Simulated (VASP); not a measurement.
# Mg12O11 (a cell with a defect) in VASP: notebook, part 2 of 2

VASP 6.6.1. Earlier steps stand in the parts before.

### Step 4. Single point, HSE06

Input file POSCAR:

```
Mg12O11
1.0
    0.0000000000      4.2144040000      4.2144040000
    4.2144040000      0.0000000000      4.2144040000
    6.3216060000      6.3216060000      0.0000000000
O Mg
11 12
Direct
    0.7542990000      0.2556270000      0.1567010000
    0.7434630000      0.2446800000      0.8434500000
    0.2480970000      0.7496240000      0.1733490000
    0.7490670000      0.2499250000      0.4999850000
    0.2494180000      0.7508160000      0.8268530000
    0.2488900000      0.2503600000      0.5000890000
    0.7393310000      0.7488680000      0.1743430000
    0.7582650000      0.7513890000      0.8257490000
    0.2476640000      0.2407770000      0.1742760000
    0.2502600000      0.2595870000      0.8257230000
    0.7483660000      0.7500470000      0.5000600000
    0.0026020000      0.9965040000      0.0000380000
    0.9787190000      0.0155170000      0.6825860000
    0.5189580000      0.4848390000      0.3175490000
    0.9834110000      0.0203860000      0.3175590000
    0.4951750000      0.5038300000      0.0000720000
    0.5142300000      0.4799770000      0.6825940000
    0.0020270000      0.5033460000      0.9947460000
    0.5179600000      0.0191730000      0.3173620000
    0.9798110000      0.4810840000      0.6827400000
    0.4957050000      0.9970430000      0.0053140000
    0.9968190000      0.4982030000      0.3353900000
    0.5008260000      0.0021240000      0.6647630000
```

Input file INCAR.step1:

```
SYSTEM = Mg12O11
  ALGO = Normal
  EDIFF = 1E-5
  ENCUT = 520
  GGA = PE
  GGA_COMPAT = .False.
  ISIF = 2
  ISMEAR = -1
  ISYM = 0
  LASPH = .True.
  LREAL = .False.
  LWAVE = .True.
  NBANDS = 62
  NELECT = 88.0
  NELM = 120
  PREC = Accurate
  SIGMA = 0.05
```

Input file INCAR.step2:

```
SYSTEM = Mg12O11
  ALGO = Normal
  EDIFF = 1E-6
  ENCUT = 520
  GGA = PE
  GGA_COMPAT = .False.
  HFSCREEN = 0.2079
  ISIF = 2
  ISMEAR = -1
  ISTART = 1
  ISYM = 0
  LASPH = .True.
  LCHARG = .True.
  LELF = .True.
  LHFCALC = .True.
  LREAL = .False.
  LVHAR = .True.
  LWAVE = .False.
  NBANDS = 62
  NELECT = 88.0
  NELM = 120
  PREC = Accurate
  PRECFOCK = Fast
  SIGMA = 0.05
```

Input file KPOINTS:

```
Automatic mesh
0
Gamma
  1 1 1
  0.25 0.25 0.25
```

The run is started by

```console
$ cat potpaw_PBE.64/O/POTCAR potpaw_PBE.64/Mg/POTCAR > POTCAR
$ cp INCAR.step1 INCAR
$ mpirun -np 1 vasp_std > vasp.out
$ cp INCAR.step2 INCAR
$ mpirun -np 1 vasp_std > vasp.out
```

Wall time 8.9 min (1 thread of Intel Xeon 8259CL, shared host); peak memory 0.54 GiB.

Results (log left out):

```
Free energy   : -165.9896 eV
Largest force : 0.250 eV/Å
```

Forces in eV/Å, atoms in the order of the input:
```
O    0.041  0.041 -0.032
O   -0.045 -0.047  0.033
O    0.043  0.047  0.002
O    0.004  0.006 -0.001
O   -0.047 -0.045 -0.002
O    0.001 -0.005 -0.001
O    0.057  0.023 -0.065
O   -0.060 -0.021  0.071
O    0.026  0.060 -0.071
O   -0.017 -0.061  0.066
O    0.003  0.009  0.009
Mg   0.020 -0.018 -0.005
Mg   0.244  0.030 -0.018
Mg  -0.247 -0.030  0.019
Mg  -0.033 -0.245  0.020
Mg  -0.017  0.018 -0.002
Mg   0.029  0.243 -0.017
Mg  -0.008 -0.008  0.002
Mg  -0.021 -0.026  0.244
Mg   0.021  0.021 -0.246
Mg   0.012  0.013 -0.007
Mg  -0.029 -0.026  0.037
Mg   0.022  0.022 -0.037
```

Levels at points of the mesh, in eV from the Fermi level:
```tsv
k point	band 41	band 42	band 43	band 44	band 45	band 46	band 47	band 48
(0.25, 0.25, 0.25)	-1.67	-1.59	-1.33	-1.32	2.45	6.89	7.75	7.90
```

Caveat: the k points lie up to 1.29 Å⁻¹ apart; the cell carries a net charge on a neutralising background, which shifts energy and pressure; the cell is charged against a uniform background, so pressure and absolute levels hang on convention; the PAW data sets were made with another functional, which shifts forces and pressure a little.

### Step 5. Relaxation of the atoms, PBEsol

Input file INCAR:

```
SYSTEM = Mg12O11
ALGO = Normal ; EDIFF = 1E-7
EDIFFG = -0.03 ; ENCUT = 520
GGA = PS ; GGA_COMPAT = .False.
IBRION = 2 ; ISIF = 2
ISMEAR = -1 ; ISYM = 0
LASPH = .True. ; LCHARG = .False.
LREAL = .False. ; LWAVE = .False.
NELM = 120 ; NELMIN = 4
NSW = 100 ; PREC = Accurate
SIGMA = 0.05
```

KPOINTS is that of step 4.

Input file POSCAR:

```
Mg12O11
1.0
    0.0000000000      4.2144040000      4.2144040000
    4.2144040000      0.0000000000      4.2144040000
    6.3216060000      6.3216060000      0.0000000000
O Mg
11 12
Direct
    0.7484410000      0.2517270000      0.1661730000
    0.7466820000      0.2532900000      0.8358070000
    0.2472440000      0.7540430000      0.1675570000
    0.7501430000      0.2478990000      0.4972230000
    0.2545560000      0.7546860000      0.8276540000
    0.2549250000      0.2503830000      0.4996820000
    0.7548130000      0.7525950000      0.1658360000
    0.7390870000      0.7568490000      0.8376580000
    0.2485480000      0.2467980000      0.1693220000
    0.2543110000      0.2468730000      0.8332470000
    0.7386820000      0.7425300000      0.5077950000
    0.0045000000      0.0111530000      0.9946220000
    0.0035780000      0.0029890000      0.6610230000
    0.5009020000      0.5040450000      0.3309030000
    0.9960280000      0.9947240000      0.3352160000
    0.5019450000      0.5022000000      0.9956330000
    0.5020510000      0.4951520000      0.6673540000
    0.9964590000      0.4963120000      0.9996460000
    0.4940450000      0.9964090000      0.3338050000
    0.9971720000      0.4995530000      0.6697980000
    0.4954870000      0.9929340000      0.0027350000
    0.9976170000      0.4998600000      0.3335740000
    0.4961480000      0.0007230000      0.6690280000
```

The run is started by

```console
$ cat potpaw_PBE.64/O/POTCAR potpaw_PBE.64/Mg/POTCAR > POTCAR
$ mpirun -np 1 vasp_std > vasp.out
```

Run time: 12 min. Hardware: 1 thread of Intel Xeon 8259CL, shared host; peak memory 0.41 GiB.

It converged, with:

* Free energy: -137.4304 eV
* Energy gained by relaxing: 9.7 meV/atom
* Ionic steps: 8
* Pressure after relaxing: 1.9 GPa
* Largest force after relaxing: 0.019 eV/Å

Forces in eV/Å, atoms in the order of the input:
```
O   -0.003  0.003  0.004
O    0.005 -0.001 -0.003
O    0.011  0.007 -0.007
O    0.013 -0.002  0.010
O   -0.009 -0.012 -0.006
O    0.005 -0.001 -0.007
O    0.002 -0.003  0.007
O   -0.005  0.007  0.009
O    0.008  0.014  0.006
O   -0.001 -0.010  0.001
O   -0.002  0.013  0.000
Mg  -0.009  0.006 -0.010
Mg  -0.007 -0.011 -0.005
Mg   0.002  0.000 -0.003
Mg   0.013  0.013  0.006
Mg  -0.004 -0.002 -0.005
Mg   0.003 -0.009 -0.005
Mg  -0.011  0.000 -0.011
Mg   0.004  0.002  0.008
Mg  -0.008  0.003 -0.001
Mg  -0.010 -0.010 -0.013
Mg   0.005 -0.006  0.017
Mg   0.001 -0.002  0.007
```

Stress tensor (GPa, compression positive):
```
 2.65 -2.76 -0.14
-2.76  2.66 -0.13
-0.14 -0.13  0.31
```

The path:
| step | energy change (eV) | largest force (eV/Å) | pressure (GPa) |
| --- | --- | --- | --- |
| 1 | 0.0000 | 0.9433 | 1.85 |
| 2 | -0.1842 | 0.3671 | 1.87 |
| 3 | -0.1950 | 0.2926 | 1.94 |
| 4 | -0.2143 | 0.1588 | 1.90 |
| 5 | -0.2172 | 0.1300 | 1.88 |
| 6 | -0.2215 | 0.0463 | 1.88 |
| 7 | -0.2216 | 0.0556 | 1.88 |
| 8 | -0.2224 | 0.0192 | 1.88 |

Final structure:
```cif
data_structure
_symmetry_space_group_name_H-M 'P 1'
_symmetry_Int_Tables_number 1
_cell_length_a 5.9601
_cell_length_b 5.9601
_cell_length_c 8.9401
_cell_angle_alpha 60.000
_cell_angle_beta 60.000
_cell_angle_gamma 60.000
_cell_volume 224.56
loop_
_atom_site_label
_atom_site_type_symbol
_atom_site_fract_x
_atom_site_fract_y
_atom_site_fract_z
_atom_site_occupancy
O1 O 0.74868 0.25030 0.16640 1
O2 O 0.74899 0.25014 0.83363 1
O3 O 0.25055 0.75184 0.16624 1
O4 O 0.74902 0.24960 0.50007 1
O5 O 0.24736 0.74869 0.83382 1
O6 O 0.24891 0.25013 0.49999 1
O7 O 0.74983 0.75052 0.16583 1
O8 O 0.74769 0.74982 0.83443 1
O9 O 0.24910 0.25118 0.16561 1
O10 O 0.24851 0.24927 0.83442 1
O11 O 0.74863 0.75009 0.49997 1
Mg1 Mg 0.99917 0.00032 0.00003 1
Mg2 Mg 0.99703 0.00157 0.66914 1
Mg3 Mg 0.50085 0.49858 0.33106 1
Mg4 Mg 0.99713 0.00197 0.33083 1
Mg5 Mg 0.49851 0.50072 0.00011 1
Mg6 Mg 0.50060 0.49790 0.66908 1
Mg7 Mg 0.99951 0.50128 0.99893 1
Mg8 Mg 0.49979 0.00112 0.33257 1
Mg9 Mg 0.99763 0.49926 0.66756 1
Mg10 Mg 0.49831 0.99975 0.00123 1
Mg11 Mg 0.99874 0.49959 0.33401 1
Mg12 Mg 0.49883 0.00009 0.66633 1
```

Levels at points of the mesh, in eV from the Fermi level:
```
           k point  band 41  band 42  band 43  band 44  band 45  band 46  band 47  band 48  band 49  band 50
(0.25, 0.25, 0.25)    -4.00    -3.88    -3.59    -3.54    -1.24     2.70     3.50     3.70     4.17     4.91
```

Caveat: the k points lie up to 1.29 Å⁻¹ apart; the PAW data sets were made with another functional, which shifts forces and pressure a little.
